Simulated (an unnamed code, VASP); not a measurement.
## HfTe2: VASP beside the unnamed code

Wanted: the spread between two codes on one cell, functional and k mesh. The cell is taken from a series of runs on this material, whose earlier steps may have relaxed, scaled, displaced or heated it; both programs get it as it stands.

Program: the unnamed code. Level of theory: plane waves, with VASP 6.6.1 beside it; PBEsol. Results are calculated unless marked as measured.

## (1) Set-up

The cell holds 3 atoms: 1 Hf and 2 Te. Cell: a = 4.035 Å, b = 3.920 Å, c = 30.424 Å, α = 90.0°, β = 90.0°, γ = 121.0°. Vacuum lies along c.

Structure file:

```xyz
3
Lattice="4.0355 0.0000 0.0000 -2.0177 3.3604 0.0000 0.0000 0.0000 30.4240" Properties=species:S:1:pos:R:3
Hf    0.0000    0.0000   10.0000
Te    0.0000    2.2657   11.7445
Te    2.0177    1.0947    8.2555
```

## (2) VASP: zone-centre phonons, PBEsol

Second derivatives magnify differences that forces hide, and they need a tight electronic threshold.

Lines of VASP's logs that name or quote its potential files are left out.

The input, INCAR:

```
SYSTEM = HfTe2
PREC = Accurate
ENCUT = 500
EDIFF = 1E-08
NELM = 120
ISMEAR = 1
SIGMA = 0.2
LREAL = .FALSE.
ALGO = Normal
GGA = PS
NBANDS = 17
LASPH = .TRUE.
LORBIT = 11
LWAVE = .FALSE.
LCHARG = .FALSE.
ISIF = 2
IBRION = 8
GGA_COMPAT = .FALSE.
NELMDL = -8
KPAR = 2
```

The input, POSCAR:

```
HfTe2
1.0
    4.0354957483      0.0000000000      0.0000000000
   -2.0177478742      3.3604248414      0.0000000000
    0.0000000000      0.0000000000     30.4240000000
Hf Te
1 2
Direct
    0.0000000000      0.0000000000      0.3286878780
    0.3371195046      0.6742390093      0.3860276759
    0.6628804954      0.3257609907      0.2713480801
```

The input, KPOINTS:

```
Automatic mesh
0
Gamma
12 12 1
0 0 0
```

The projector-augmented-wave data sets are Hf_pv and Te (PBE family, release 64).

On the command line:

```bash
> mpirun -np 2 vasp_std
```

Numbers of over 12 decimals in the logs are rounded to 6 here.

Output:

```text
[banner, memory and clock lines left out]
running    2 mpi-ranks, on    1 nodes
 distrk:  each k-point on    1 cores,    2 groups
 distr:  one band on    1 cores,    1 groups

 POSCAR found type information on POSCAR HfTe
 POSCAR found :  2 types and       3 ions
|                                                                             |
|               ----> ADVICE to this user running VASP <----                  |
|                                                                             |
|     You enforced a specific xc type in the INCAR file but a different       |
|     [... a line on the potential file left out ...]
|     I HOPE YOU KNOW WHAT YOU ARE DOING!                                     |
|                                                                             |

 LDA part: xc-table for (Slater+PW92), standard interpolation
 POSCAR, INCAR and KPOINTS ok, starting setup
 FFT: planning ... GRIDC
 FFT: planning ... GRID_SOFT
 FFT: planning ... GRID
 WAVECAR not read
 entering main loop
       N       E                     dE             d eps       ncg     rms          rms(c)
DAV:   1     0.920474653051E+02    0.92047E+02   -0.84976E+03  1846   0.860E+02
DAV:   2    -0.112806540767E+02   -0.10333E+03   -0.10122E+03  1917   0.147E+02
DAV:   3    -0.206056835532E+02   -0.93250E+01   -0.92900E+01  2140   0.435E+01
DAV:   4    -0.208456077323E+02   -0.23992E+00   -0.23966E+00  2414   0.780E+00
DAV:   5    -0.208483022153E+02   -0.26945E-02   -0.26940E-02  2352   0.869E-01
DAV:   6    -0.208483724134E+02   -0.70198E-04   -0.70196E-04  2387   0.968E-02
DAV:   7    -0.208483737335E+02   -0.13201E-05   -0.13199E-05  2339   0.148E-02
DAV:   8    -0.208483737721E+02   -0.38535E-07   -0.38196E-07  2451   0.197E-03    0.433E+01
DAV:   9    -0.199622759904E+02    0.88610E+00   -0.28819E+00  1595   0.728E+00    0.307E+01
DAV:  10    -0.198967285605E+02    0.65547E-01   -0.15261E+00  1915   0.632E+00    0.929E+00
DAV:  11    -0.198407298766E+02    0.55999E-01   -0.23818E-01  1859   0.245E+00    0.947E-01
DAV:  12    -0.198379844898E+02    0.27454E-02   -0.28337E-02  2148   0.858E-01    0.613E-01
DAV:  13    -0.198377131334E+02    0.27136E-03   -0.40038E-03  1938   0.313E-01    0.245E-01
DAV:  14    -0.198376615177E+02    0.51616E-04   -0.25803E-04  2151   0.818E-02    0.119E-01
[...]
DAV:  23    -0.198383165485E+02   -0.66492E-05   -0.12838E-07  1783   0.990E-04    0.602E-04
DAV:  24    -0.198383224538E+02   -0.59052E-05   -0.22008E-07  1690   0.950E-04    0.602E-04
DAV:  25    -0.198383247507E+02   -0.22969E-05   -0.44191E-08  1765   0.500E-04    0.354E-04
DAV:  26    -0.198383255503E+02   -0.79966E-06   -0.85062E-09  1660   0.241E-04    0.351E-04
DAV:  27    -0.198383258085E+02   -0.25814E-06   -0.12719E-09  1496   0.129E-04    0.129E-04
DAV:  28    -0.198383258633E+02   -0.54825E-07    0.53477E-10  1617   0.522E-05    0.605E-05
DAV:  29    -0.198383258878E+02   -0.24497E-07    0.66857E-10  1302   0.312E-05    0.291E-05
DAV:  30    -0.198383258950E+02   -0.72071E-08    0.72995E-10  1233   0.164E-05
   1 F= -.19838326E+02 E0= -.19837401E+02  d E =-.277379E-02
 Linear response reoptimize wavefunctions to high precision
DAV:   1    -0.198383258970E+02   -0.19804E-08    0.74889E-10  1441   0.848E-06
DAV:   2    -0.198383258970E+02   -0.21828E-10    0.76080E-10   917   0.349E-06
 Linear response DOF=           6
 Linear response progress:
  Degree of freedom:   1/  6
       N       E                     dE             d eps       ncg     rms          rms(c)
RMM:   1    -0.217010204497E+00   -0.21701E+00    0.47585E+00  1602   0.132E+01
RMM:   2    -0.225822164092E+00   -0.88120E-02   -0.40858E-02  2241   0.127E+00    0.442E-01
RMM:   3    -0.225455863071E+00    0.36630E-03   -0.23076E-03  3137   0.234E-01    0.138E-01
RMM:   4    -0.225166206058E+00    0.28966E-03   -0.21929E-04  3196   0.703E-02    0.116E-01
RMM:   5    -0.224830344668E+00    0.33586E-03   -0.46018E-05  2926   0.422E-02    0.104E-02
RMM:   6    -0.224797220749E+00    0.33124E-04   -0.58131E-06  3404   0.129E-02    0.275E-03
RMM:   7    -0.224803900679E+00   -0.66799E-05   -0.95446E-07  3114   0.421E-03    0.449E-03
[...]
RMM:  14    -0.224801681036E+00    0.18117E-07    0.95947E-08  3315   0.414E-05    0.654E-06
RMM:  15    -0.224801650816E+00    0.30220E-07    0.66366E-08  3448   0.346E-05    0.138E-05
RMM:  16    -0.224801650538E+00    0.27751E-09    0.31960E-08  2669   0.290E-05    0.447E-06
 first order change of Fermi-energy   0.13794E-02
 force on displaced ion       1 direction 1 :  -3.732   0.000   0.000
 Linear response progress:
  Degree of freedom:   2/  6
       N       E                     dE             d eps       ncg     rms          rms(c)
RMM:   1    -0.215736106011E+00   -0.21574E+00    0.47868E+00  1577   0.132E+01
RMM:   2    -0.224899152673E+00   -0.91630E-02   -0.40257E-02  2246   0.127E+00    0.447E-01
RMM:   3    -0.224493667723E+00    0.40548E-03   -0.22839E-03  3102   0.234E-01    0.129E-01
RMM:   4    -0.224188263161E+00    0.30540E-03   -0.20581E-04  3240   0.714E-02    0.113E-01
RMM:   5    -0.223854660276E+00    0.33360E-03   -0.44030E-05  3013   0.405E-02    0.150E-02
RMM:   6    -0.223806777138E+00    0.47883E-04   -0.60976E-06  3495   0.135E-02    0.261E-03
RMM:   7    -0.223812137737E+00   -0.53606E-05   -0.14496E-06  3089   0.450E-03    0.311E-03
[...]
RMM:  10    -0.266548750242E+00    0.81126E-06    0.64432E-06  3165   0.192E-03    0.693E-04
RMM:  11    -0.266548838205E+00   -0.87964E-07    0.36511E-06  3415   0.102E-03    0.520E-04
RMM:  12    -0.266548451823E+00    0.38638E-06    0.42862E-06  3161   0.658E-04    0.201E-04
RMM:  13    -0.266547880772E+00    0.57105E-06    0.27329E-06  3032   0.527E-04    0.187E-04
RMM:  14    -0.266547948337E+00   -0.67565E-07    0.14441E-06  3175   0.299E-04    0.873E-05
RMM:  15    -0.266547952046E+00   -0.37089E-08    0.10551E-06  3116   0.196E-04    0.842E-05
RMM:  16    -0.266547940100E+00    0.11946E-07    0.43841E-07  3449   0.116E-04    0.186E-05
RMM:  17    -0.266547862155E+00    0.77945E-07    0.28416E-07  3035   0.131E-04    0.392E-05
RMM:  18    -0.266547863179E+00   -0.10238E-08    0.17363E-07  3247   0.658E-05    0.369E-05
RMM:  19    -0.266547854263E+00    0.89157E-08    0.90533E-08  3062   0.572E-05    0.194E-05
 first order change of Fermi-energy   0.92696E-04
 force on displaced ion       1 direction 3 :   0.000  -0.623 -11.966
 Linear response progress:
  Degree of freedom:   4/  6
       N       E                     dE             d eps       ncg     rms          rms(c)
RMM:   1    -0.437481967086E-01   -0.43748E-01    0.50917E-02  6175   0.103E+00
RMM:   2    -0.445453047512E-01   -0.79711E-03   -0.24076E-03  4766   0.253E-01    0.286E-01
RMM:   3    -0.446509332651E-01   -0.10563E-03   -0.29629E-04  4427   0.940E-02    0.179E-01
RMM:   4    -0.448609874557E-01   -0.21005E-03   -0.98385E-05  4401   0.543E-02    0.115E-02
RMM:   5    -0.448443835392E-01    0.16604E-04   -0.60102E-06  4642   0.142E-02    0.694E-03
RMM:   6    -0.448303339168E-01    0.14050E-04   -0.96740E-07  4634   0.565E-03    0.279E-03
RMM:   7    -0.448295553502E-01    0.77857E-06   -0.91115E-08  4957   0.162E-03    0.211E-03
RMM:   8    -0.448280215577E-01    0.15338E-05   -0.43208E-08  4722   0.600E-04    0.607E-04
RMM:   9    -0.448284071537E-01   -0.38560E-06    0.11162E-08  4952   0.214E-04    0.315E-04
RMM:  10    -0.448284224697E-01   -0.15316E-07    0.44282E-08  4901   0.817E-05    0.761E-05
RMM:  11    -0.448284026167E-01    0.19853E-07    0.22312E-08  5049   0.294E-05    0.266E-05
RMM:  12    -0.448283736925E-01    0.28924E-07    0.12250E-08  4722   0.163E-05    0.329E-06
RMM:  13    -0.448283705120E-01    0.31805E-08    0.14384E-08  4950   0.102E-05    0.121E-06
 first order change of Fermi-energy  -0.72149E-03
 force on displaced ion       2 direction 1 :  -3.326   0.003   0.000
 Linear response progress:
  Degree of freedom:   5/  6
       N       E                     dE             d eps       ncg     rms          rms(c)
RMM:   1    -0.430928063800E-01   -0.43093E-01    0.47406E-02  3570   0.102E+00
RMM:   2    -0.438278941162E-01   -0.73509E-03   -0.22959E-03  2756   0.247E-01    0.279E-01
RMM:   3    -0.439306988043E-01   -0.10280E-03   -0.27703E-04  2543   0.907E-02    0.174E-01
RMM:   4    -0.441279890459E-01   -0.19729E-03   -0.90830E-05  2551   0.527E-02    0.132E-02
RMM:   5    -0.441161278776E-01    0.11861E-04   -0.57597E-06  2715   0.137E-02    0.727E-03
RMM:   6    -0.441035355594E-01    0.12592E-04   -0.93130E-07  2698   0.540E-03    0.341E-03
RMM:   7    -0.441022829472E-01    0.12526E-05   -0.75264E-08  2927   0.149E-03    0.250E-03
RMM:   8    -0.441012376382E-01    0.10453E-05   -0.37695E-08  2822   0.629E-04    0.714E-04
RMM:   9    -0.441011498309E-01    0.87807E-07   -0.20447E-08  2908   0.203E-04    0.193E-04
RMM:  10    -0.441013329727E-01   -0.18314E-06   -0.41929E-08  2766   0.972E-05    0.861E-05
RMM:  11    -0.441013142518E-01    0.18721E-07   -0.44093E-09  2723   0.500E-05    0.379E-05
RMM:  12    -0.441012968844E-01    0.17367E-07   -0.15487E-08  2731   0.275E-05    0.782E-06
RMM:  13    -0.441012744753E-01    0.22409E-07   -0.22150E-08  2555   0.316E-05    0.156E-05
RMM:  14    -0.441012881376E-01   -0.13662E-07   -0.26926E-08  2681   0.169E-05    0.733E-06
RMM:  15    -0.441012915786E-01   -0.34410E-08   -0.16553E-08  2627   0.192E-05    0.370E-06
 first order change of Fermi-energy  -0.65550E-01
 force on displaced ion       2 direction 2 :   0.000  -3.268  -0.294
 Linear response progress:
  Degree of freedom:   6/  6
       N       E                     dE             d eps       ncg     rms          rms(c)
RMM:   1    -0.771724710459E-01   -0.77172E-01    0.65539E-02  3598   0.106E+00
RMM:   2    -0.772081361509E-01   -0.35665E-04   -0.23869E-03  2805   0.251E-01    0.416E-01
RMM:   3    -0.771181238786E-01    0.90012E-04   -0.40258E-04  2557   0.993E-02    0.237E-01
RMM:   4    -0.771475597903E-01   -0.29436E-04   -0.76793E-05  2620   0.440E-02    0.570E-02
RMM:   5    -0.771493007220E-01   -0.17409E-05   -0.13841E-05  2546   0.194E-02    0.123E-02
RMM:   6    -0.771361441974E-01    0.13157E-04   -0.15272E-06  2638   0.681E-03    0.721E-03
RMM:   7    -0.771288494552E-01    0.72947E-05   -0.44148E-07  2744   0.320E-03    0.289E-03
RMM:   8    -0.771346425252E-01   -0.57931E-05   -0.19368E-07  2652   0.165E-03    0.256E-03
RMM:   9    -0.771355846702E-01   -0.94214E-06   -0.69428E-08  2768   0.614E-04    0.830E-04
RMM:  10    -0.771347584837E-01    0.82619E-06   -0.20658E-08  2666   0.401E-04    0.581E-04
RMM:  11    -0.771356748571E-01   -0.91637E-06    0.12125E-07  2751   0.314E-04    0.216E-04
RMM:  12    -0.771358652199E-01   -0.19036E-06    0.15215E-07  2680   0.104E-04    0.169E-04
RMM:  13    -0.771365725375E-01   -0.70732E-06    0.13912E-07  2829   0.250E-04    0.230E-04
RMM:  14    -0.771366115493E-01   -0.39012E-07    0.17531E-07  2813   0.754E-05    0.148E-04
[...]
RMM:  19    -0.771366734471E-01   -0.57734E-08    0.30206E-07  2666   0.319E-05    0.825E-06
RMM:  20    -0.771366725939E-01    0.85318E-09    0.29803E-07  2245   0.229E-05    0.574E-06
RMM:  21    -0.771366731365E-01   -0.54254E-09    0.29246E-07  2481   0.243E-05    0.802E-07
RMM:  22    -0.771366732592E-01   -0.12268E-09    0.29319E-07  1850   0.219E-05    0.661E-07
RMM:  23    -0.771366730845E-01    0.17468E-09    0.29416E-07  2042   0.221E-05    0.342E-07
RMM:  24    -0.771366727948E-01    0.28967E-09    0.29408E-07  1714   0.217E-05    0.371E-07
RMM:  25    -0.771366727112E-01    0.83607E-10    0.29542E-07  1580   0.216E-05    0.108E-07
RMM:  26    -0.771366727596E-01   -0.48436E-10    0.29715E-07  1430   0.216E-05    0.404E-08
 first order change of Fermi-energy   0.71054E-01
 force on displaced ion       2 direction 3 :   0.000  -0.286  -7.474
 Linear response finished
```

OUTCAR, selected parts (step 2):

```text
ion  position               nearest neighbor table
   1  0.000  0.000  0.329-   3 2.86   2 2.86   3 2.88   2 2.88   3 2.88   2 2.88
   2  0.337  0.674  0.386-   1 2.86   1 2.88   1 2.88
   3  0.663  0.326  0.271-   1 2.86   1 2.88   1 2.88

  LATTYP: Found a base centered orthorhombic cell.
 ALAT       =     4.0354957483
 B/A-ratio  =     1.6654334689
 C/A-ratio  =     7.5390985142

 Subroutine GETGRP returns: Found  4 space group operations
 (whereof  2 operations were pure point group operations)

The static configuration has the point symmetry C_1h.
 The point group associated with its full space group is C_2h.

 Found     43 irreducible k-points:

   k-points           NKPTS =     43   k-points in BZ     NKDIM =     43   number of bands    NBANDS=     17

   dimension x,y,z NGX =    30 NGY =   30 NGZ =  224
   dimension x,y,z NGXF=    60 NGYF=   60 NGZF=  448

   ENCUT  =  500.0 eV  36.75 Ry    6.06 a.u.   7.36  7.15 55.47*2*pi/ulx,y,z

   NELECT =      22.0000    total number of electrons

 k-points in reciprocal lattice and weights: Automatic mesh
   0.00000000  0.00000000  0.00000000       0.007
   0.08333333  0.00000000  0.00000000       0.028
   0.16666667  0.00000000  0.00000000       0.028
   0.25000000  0.00000000  0.00000000       0.028
   0.33333333 -0.00000000  0.00000000       0.028
   0.41666667  0.00000000  0.00000000       0.028
   0.50000000  0.00000000  0.00000000       0.014
   0.00000000  0.08333333  0.00000000       0.014
   0.08333333  0.08333333  0.00000000       0.028
[...]
0.16666667  0.41666667  0.00000000       0.014
   0.00000000  0.50000000  0.00000000       0.007

 average (electrostatic) potential at core
       1 -45.6402       2 -96.3213       3 -96.3213

  Total       -1.4926448     -0.2741549     -0.0563767      0.0000000     -0.0015593      0.0000000
  in kB       -5.7964175     -1.0646313     -0.2189286      0.0000000     -0.0060554      0.0000000
  external PRESSURE =      -2.3599925 kB  Pullay stress =       0.0000000 kB

  energy-cutoff  :      500.00
  volume of cell :      412.58
      direct lattice vectors                 reciprocal lattice vectors
     4.035495748  0.000000000  0.000000000     0.247801029  0.148790711  0.000000000
    -2.017747874  3.360424841  0.000000000     0.000000000  0.297581421  0.000000000
     0.000000000  0.000000000 30.424000000     0.000000000  0.000000000  0.032868788

 POSITION                                       TOTAL-FORCE (eV/Angst)
 -----------------------------------------------------------------------------------
      0.00000      0.00000     10.00000         0.000000      0.000000      0.000000
     -0.00000      2.26573     11.74451         0.000000     -0.000519     -0.014133
      2.01775      1.09470      8.25549        -0.000000      0.000519      0.014133
 -----------------------------------------------------------------------------------
    total drift:                                0.000000     -0.000000     -0.000000

 Eigenvectors and eigenvalues of the dynamical matrix
 ----------------------------------------------------

   1 f  =    5.287030 THz    33.219390 2PiTHz  176.356341 cm-1    21.865390 meV
             X         Y         Z           dx          dy          dz
      0.000000  0.000000 10.000000     0.000000   -0.055136   -0.765062
     -0.000000  2.265730 11.744506    -0.000000    0.033025    0.452471
      2.017748  1.094695  8.255494    -0.000000    0.033025    0.452471

   2 f  =    4.147212 THz    26.057702 2PiTHz  138.336103 cm-1    17.151483 meV
             X         Y         Z           dx          dy          dz
      0.000000  0.000000 10.000000     0.000000   -0.000000    0.000000
     -0.000000  2.265730 11.744506    -0.000000    0.044893    0.705680
      2.017748  1.094695  8.255494     0.000000   -0.044893   -0.705680

   3 f  =    3.045101 THz    19.132931 2PiTHz  101.573622 cm-1    12.593518 meV
             X         Y         Z           dx          dy          dz
      0.000000  0.000000 10.000000     0.000000   -0.000000   -0.000000
     -0.000000  2.265730 11.744506     0.000000   -0.705680    0.044893
      2.017748  1.094695  8.255494    -0.000000    0.705680   -0.044893

   4 f  =    3.029958 THz    19.037786 2PiTHz  101.068513 cm-1    12.530893 meV
             X         Y         Z           dx          dy          dz
      0.000000  0.000000 10.000000     0.000000    0.000000   -0.000000
     -0.000000  2.265730 11.744506    -0.707107   -0.000000    0.000000
      2.017748  1.094695  8.255494     0.707107    0.000000   -0.000000

   5 f  =    2.944744 THz    18.502373 2PiTHz   98.226091 cm-1    12.178478 meV
             X         Y         Z           dx          dy          dz
      0.000000  0.000000 10.000000    -0.767659    0.000000   -0.000000
     -0.000000  2.265730 11.744506     0.453155   -0.000000    0.000000
      2.017748  1.094695  8.255494     0.453155   -0.000000    0.000000

   6 f  =    2.768895 THz    17.397483 2PiTHz   92.360407 cm-1    11.451226 meV
             X         Y         Z           dx          dy          dz
      0.000000  0.000000 10.000000     0.000000    0.763943   -0.055644
     -0.000000  2.265730 11.744506    -0.000000   -0.453415    0.032596
      2.017748  1.094695  8.255494    -0.000000   -0.453415    0.032596

   7 f/i=    0.000176 THz     0.001106 2PiTHz    0.005869 cm-1     0.000728 meV
             X         Y         Z           dx          dy          dz
      0.000000  0.000000 10.000000    -0.000000   -0.108575    0.632248
     -0.000000  2.265730 11.744506    -0.000000   -0.091829    0.534607
      2.017748  1.094695  8.255494    -0.000000   -0.091829    0.534607

   8 f/i=    0.002579 THz     0.016206 2PiTHz    0.086035 cm-1     0.010667 meV
             X         Y         Z           dx          dy          dz
      0.000000  0.000000 10.000000     0.640858   -0.000000    0.000000
     -0.000000  2.265730 11.744506     0.542817   -0.000000    0.000000
      2.017748  1.094695  8.255494     0.542817   -0.000000    0.000000

   9 f/i=    0.005590 THz     0.035121 2PiTHz    0.186450 cm-1     0.023117 meV
             X         Y         Z           dx          dy          dz
      0.000000  0.000000 10.000000    -0.000000   -0.633690   -0.108843
     -0.000000  2.265730 11.744506    -0.000000   -0.533753   -0.091671
      2.017748  1.094695  8.255494    -0.000000   -0.533753   -0.091671

 ELASTIC MODULI CONTR FROM IONIC RELAXATION (kBar)
 Direction    XX          YY          ZZ          XY          YZ          ZX
 --------------------------------------------------------------------------------
 XX         -75.0126    -47.8256   -113.3094      0.0000     38.6994     -0.0000
 YY         -47.8256    -84.8890   -119.5770      0.0000    -49.7798      0.0000
 ZZ        -113.3094   -119.5770   -212.3473      0.0000     -6.3301      0.0000
 XY           0.0000      0.0000      0.0000    -16.0326      0.0000     40.6917
 YZ          38.6994    -49.7798     -6.3301      0.0000   -121.8699      0.0000
 ZX          -0.0000      0.0000      0.0000     40.6917      0.0000   -103.2777
 --------------------------------------------------------------------------------
```

[end of part 1 of 2]

[Lines on the potential files, build, host, timing and source positions are cut from VASP's logs without a mark.]

[Logs are printed without paths, hosts, clocks, repeated set-up lines and the standing remarks that a program may print on its own settings, such as how far it seeks lower states.]

[Hosts, paths, dates, database ids (printed as entryN), source tags and the programs' standing remarks are cut or masked in the printed files.]

[VASP runs that did not converge can be left out without a line of their own.]
